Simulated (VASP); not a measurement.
OSZICAR of a VASP run on TlCl (CsCl type):

File OSZICAR:
```
       N       E                     dE             d eps       ncg     rms          rms(c)
DAV:   1     0.978259683254E+02    0.97826E+02   -0.10065E+04   592   0.125E+03
DAV:   2    -0.229932610426E+01   -0.10013E+03   -0.96633E+02   704   0.253E+02
DAV:   3    -0.638990763002E+01   -0.40906E+01   -0.40822E+01   626   0.462E+01
DAV:   4    -0.641847180091E+01   -0.28564E-01   -0.28563E-01   674   0.466E+00
DAV:   5    -0.641888819440E+01   -0.41639E-03   -0.41639E-03   668   0.539E-01    0.322E+00
DAV:   6    -0.603456837432E+01    0.38432E+00   -0.76827E-01   644   0.516E+00    0.211E+00
DAV:   7    -0.600717605276E+01    0.27392E-01   -0.14903E-01   584   0.204E+00    0.127E+00
DAV:   8    -0.600633189659E+01    0.84416E-03   -0.21152E-02   626   0.115E+00    0.200E-01
DAV:   9    -0.600596802367E+01    0.36387E-03   -0.19559E-03   646   0.261E-01    0.100E-01
DAV:  10    -0.600616740384E+01   -0.19938E-03   -0.49365E-04   584   0.134E-01    0.296E-02
DAV:  11    -0.600616257081E+01    0.48330E-05   -0.24897E-05   674   0.395E-02    0.920E-03
DAV:  12    -0.600616296166E+01   -0.39085E-06   -0.30072E-06   550   0.139E-02
   1 F= -.64200851E+01 E0= -.64200851E+01  d E =-.642009E+01
       N       E                     dE             d eps       ncg     rms          rms(c)
DAV:   1    -0.624638720678E+01   -0.24022E+00   -0.45147E+00   560   0.185E+01    0.293E+00
DAV:   2    -0.604316029487E+01    0.20323E+00   -0.41486E-01   560   0.502E+00    0.883E-01
DAV:   3    -0.601499481820E+01    0.28165E-01   -0.99785E-02   572   0.259E+00    0.704E-01
DAV:   4    -0.601406306124E+01    0.93176E-03   -0.34261E-03   654   0.460E-01    0.179E-01
DAV:   5    -0.601396228643E+01    0.10077E-03   -0.76568E-04   608   0.192E-01    0.305E-02
DAV:   6    -0.601395163194E+01    0.10654E-04   -0.65115E-05   578   0.634E-02    0.121E-02
DAV:   7    -0.601395132704E+01    0.30491E-06   -0.54713E-06   638   0.204E-02
   2 F= -.64479328E+01 E0= -.64479328E+01  d E =-.278477E-01
       N       E                     dE             d eps       ncg     rms          rms(c)
DAV:   1    -0.796472716738E+01   -0.19508E+01   -0.39299E+01   560   0.547E+01    0.904E+00
DAV:   2    -0.624430412605E+01    0.17204E+01   -0.33771E+00   578   0.140E+01    0.262E+00
DAV:   3    -0.599259941867E+01    0.25170E+00   -0.81946E-01   560   0.724E+00    0.228E+00
DAV:   4    -0.598223713581E+01    0.10362E-01   -0.34578E-02   714   0.145E+00    0.647E-01
DAV:   5    -0.598100832171E+01    0.12288E-02   -0.85889E-03   578   0.641E-01    0.862E-02
DAV:   6    -0.598088940300E+01    0.11892E-03   -0.63670E-04   578   0.201E-01    0.368E-02
DAV:   7    -0.598089416687E+01   -0.47639E-05   -0.40025E-05   608   0.546E-02    0.196E-02
DAV:   8    -0.598089579110E+01   -0.16242E-05   -0.47845E-06   596   0.177E-02    0.258E-03
DAV:   9    -0.598089604563E+01   -0.25453E-06   -0.53153E-07   400   0.679E-03
   3 F= -.64594375E+01 E0= -.64594375E+01  d E =-.393524E-01
       N       E                     dE             d eps       ncg     rms          rms(c)
DAV:   1    -0.631826895253E+01   -0.33737E+00   -0.72270E+00   560   0.229E+01    0.376E+00
DAV:   2    -0.599169940519E+01    0.32657E+00   -0.69510E-01   578   0.622E+00    0.109E+00
DAV:   3    -0.594795585979E+01    0.43744E-01   -0.14844E-01   560   0.306E+00    0.871E-01
DAV:   4    -0.594615843041E+01    0.17974E-02   -0.59384E-03   690   0.596E-01    0.284E-01
DAV:   5    -0.594599746888E+01    0.16096E-03   -0.12677E-03   584   0.232E-01    0.355E-02
DAV:   6    -0.594597476907E+01    0.22700E-04   -0.11245E-04   596   0.765E-02    0.154E-02
DAV:   7    -0.594597518009E+01   -0.41102E-06   -0.96678E-06   590   0.247E-02
   4 F= -.64864168E+01 E0= -.64864168E+01  d E =-.663317E-01
       N       E                     dE             d eps       ncg     rms          rms(c)
DAV:   1    -0.727195848576E+01   -0.13260E+01   -0.27943E+01   560   0.450E+01    0.759E+00
DAV:   2    -0.603130375645E+01    0.12407E+01   -0.25868E+00   584   0.118E+01    0.214E+00
DAV:   3    -0.585910333970E+01    0.17220E+00   -0.55369E-01   560   0.582E+00    0.181E+00
DAV:   4    -0.585107743050E+01    0.80259E-02   -0.26654E-02   742   0.123E+00    0.592E-01
DAV:   5    -0.585035398905E+01    0.72344E-03   -0.68092E-03   572   0.527E-01    0.853E-02
DAV:   6    -0.585019115615E+01    0.16283E-03   -0.63892E-04   596   0.181E-01    0.318E-02
DAV:   7    -0.585019565847E+01   -0.45023E-05   -0.45851E-05   584   0.512E-02    0.135E-02
DAV:   8    -0.585019686323E+01   -0.12048E-05   -0.45838E-06   594   0.129E-02    0.241E-03
DAV:   9    -0.585019710627E+01   -0.24304E-06   -0.53304E-07   400   0.608E-03
   5 F= -.64309756E+01 E0= -.64309756E+01  d E =-.108905E-01
       N       E                     dE             d eps       ncg     rms          rms(c)
DAV:   1    -0.675060577590E+01   -0.90041E+00   -0.15466E+01   560   0.326E+01    0.530E+00
DAV:   2    -0.601014090244E+01    0.74046E+00   -0.18047E+00   566   0.997E+00    0.154E+00
DAV:   3    -0.592798354217E+01    0.82157E-01   -0.29418E-01   560   0.432E+00    0.102E+00
DAV:   4    -0.592481632225E+01    0.31672E-02   -0.96861E-03   694   0.793E-01    0.475E-01
DAV:   5    -0.592459226571E+01    0.22406E-03   -0.10055E-03   566   0.227E-01    0.815E-02
DAV:   6    -0.592461822224E+01   -0.25957E-04   -0.76114E-05   608   0.608E-02    0.229E-02
DAV:   7    -0.592462204586E+01   -0.38236E-05   -0.14192E-05   694   0.278E-02    0.567E-03
DAV:   8    -0.592462240869E+01   -0.36283E-06   -0.19412E-06   458   0.102E-02
   6 F= -.64886700E+01 E0= -.64886700E+01  d E =-.685849E-01
       N       E                     dE             d eps       ncg     rms          rms(c)
DAV:   1    -0.594523289258E+01   -0.20611E-01   -0.24016E-01   560   0.412E+00    0.669E-01
DAV:   2    -0.593405093666E+01    0.11182E-01   -0.25352E-02   572   0.118E+00    0.194E-01
DAV:   3    -0.593268063940E+01    0.13703E-02   -0.48109E-03   560   0.551E-01    0.143E-01
DAV:   4    -0.593264025271E+01    0.40387E-04   -0.17322E-04   702   0.103E-01    0.557E-02
DAV:   5    -0.593264147404E+01   -0.12213E-05   -0.24370E-05   572   0.329E-02    0.800E-03
DAV:   6    -0.593264203185E+01   -0.55780E-06   -0.17814E-06   502   0.918E-03
   7 F= -.64896885E+01 E0= -.64896885E+01  d E =-.696034E-01
```

### Question
Which electronic solver shows in the log?

### Answer
It is blocked Davidson (ALGO = Normal, or the opening steps of other solvers). The INCAR had ALGO = Normal.

### Question
Can the final energy be trusted as converged?

### Answer
The run converged. It stopped with EDIFF = 1E-6, NELM = 100, NSW = 60 and EDIFFG = -0.01 after 7 ionic steps (PBE GGA with D3 dispersion (zero damping), plane waves, VASP's PBE PAW potentials (set 64)). Energy and stress use the plane-wave basis of the starting cell.

The compound is TlCl in the CsCl type structure. This run relaxes it. Symmetry was kept, so distortions that lower it aren't found.
